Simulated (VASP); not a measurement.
A run of VASP 6.6.1 is set up as follows.

Contents of INCAR:

```
ALGO = Normal
EDIFF = 1E-5
ENCUT = 520
GGA = PE
IBRION = 0
ISIF = 2
ISMEAR = -1
ISYM = 0
IVDW = 12
LANGEVIN_GAMMA = 20 20
LASPH = True
LCHARG = False
LREAL = Auto
LWAVE = False
MDALGO = 3
NELM = 100
NELMIN = 4
NSW = 40
POTIM = 1.0
PREC = Accurate
RANDOM_SEED = 190125 0 0
SIGMA = 0.02
TEBEG = 400.0
TEEND = 400.0
```

The input KPOINTS:

```
k-points
0
Gamma
  1 1 1
```

POSCAR

```
CO2
1.0
    8.8211610000      0.0000000000      0.0000000000
    0.0000000000      8.8211610000      0.0000000000
    0.0000000000      0.0000000000      8.8211610000
C O
8 16
Direct
    0.1295395100      0.9918691200      0.8827589900
   -0.0265839000      0.6206426800      0.7889383000
    0.7584833000      0.2807630300      0.6848692800
    0.4215712400      0.0660311400      0.6099336600
    0.4612645100      0.8136049500      0.0867161900
    0.0381156500      0.0361852100      0.3637675700
    0.7023028400      0.1692854400      0.1152489900
    0.3314604400      0.5406704400      0.5453645800
    0.1221129300      1.0624831300      0.9945029200
    0.1378588100      0.9220988800      0.7699068900
   -0.0360596700      0.6470369300      0.9186140800
   -0.0167917600      0.5934140000      0.6593879400
    0.6955122800      0.3868415600      0.7339676300
    0.8209380100      0.1748741300      0.6350393700
    0.4655121000      0.0742004500      0.7351205000
    0.3785598300      0.0583733100      0.4850381100
    0.3319273500      0.7877187400      0.1009705800
    0.5906209000      0.8392492300      0.0712874500
    0.0305307700     -0.0937948500      0.3885597100
    0.0444866600      0.1663731900      0.3387792300
    0.6235344600      0.1765103400      0.2217333500
    0.7810478700      0.1624108800      0.0088018800
    0.3587866500      0.6563897100      0.4865882800
    0.3052392300      0.4249684600      0.6049183900
```

Potentials or basis: VASP PAW PBE potentials, release 64 (C, O).

Launch:

```console
$ cat potpaw_PBE.64/C/POTCAR potpaw_PBE.64/O/POTCAR > POTCAR
$ mpirun -np 1 vasp_gam > vasp.out
```

Question: Estimate the dispersion energy per atom.

Answer: -0.035 eV.

The path:
```csv
step,potential energy change (eV),largest force (eV/Å),pressure (GPa),volume (Å³),temperature (K)
1,0.0000,0.7049,0.64,686.40,412
2,0.0372,2.7061,0.33,686.40,401
3,0.1490,5.0424,0.04,686.40,344
4,0.2671,6.4612,-0.33,686.40,294
5,0.3394,6.4819,-0.69,686.40,269
6,0.3606,5.6615,-1.08,686.40,277
7,0.3693,4.0820,-1.47,686.40,285
8,0.4070,3.0738,-1.78,686.40,269
9,0.4809,4.3161,-1.93,686.40,245
10,0.5752,5.8019,-2.01,686.40,231
11,0.6190,5.9537,-2.01,686.40,226
12,0.5792,4.8077,-1.92,686.40,247
13,0.4999,4.0096,-1.81,686.40,294
14,0.3998,3.8158,-1.61,686.40,345
15,0.3448,3.2634,-1.31,686.40,351
16,0.3442,2.9167,-0.92,686.40,347
17,0.4038,3.7928,-0.40,686.40,348
18,0.5035,4.3267,0.14,686.40,340
19,0.5824,5.0783,0.64,686.40,321
20,0.5820,4.7716,1.02,686.40,314
21,0.5216,3.9784,1.25,686.40,346
22,0.4343,3.5575,1.30,686.40,364
23,0.3694,3.2007,1.20,686.40,371
24,0.3326,3.3056,1.03,686.40,400
25,0.3053,3.2201,0.78,686.40,427
26,0.2847,4.0168,0.43,686.40,431
27,0.2609,4.3544,0.05,686.40,422
28,0.2363,4.0611,-0.32,686.40,417
29,0.2441,3.2966,-0.69,686.40,415
30,0.3063,2.6874,-0.98,686.40,410
31,0.4155,2.7429,-1.22,686.40,379
32,0.5569,4.2714,-1.37,686.40,325
33,0.6713,5.6488,-1.41,686.40,285
34,0.7255,5.9172,-1.40,686.40,254
35,0.7081,5.3455,-1.39,686.40,259
36,0.6420,4.0999,-1.32,686.40,279
37,0.5792,3.2580,-1.17,686.40,305
38,0.5245,3.4147,-0.89,686.40,325
39,0.4986,4.0389,-0.61,686.40,316
40,0.4789,4.3756,-0.34,686.40,319
```

Caveat: the k points lie up to 0.71 Å⁻¹ apart.

The PBE+D3(BJ) dynamics run behind this (24 atoms in its input) needed 30 min of wall time on one MPI rank of AMD EPYC 7R13 (Zen 3). The host was shared with other jobs.
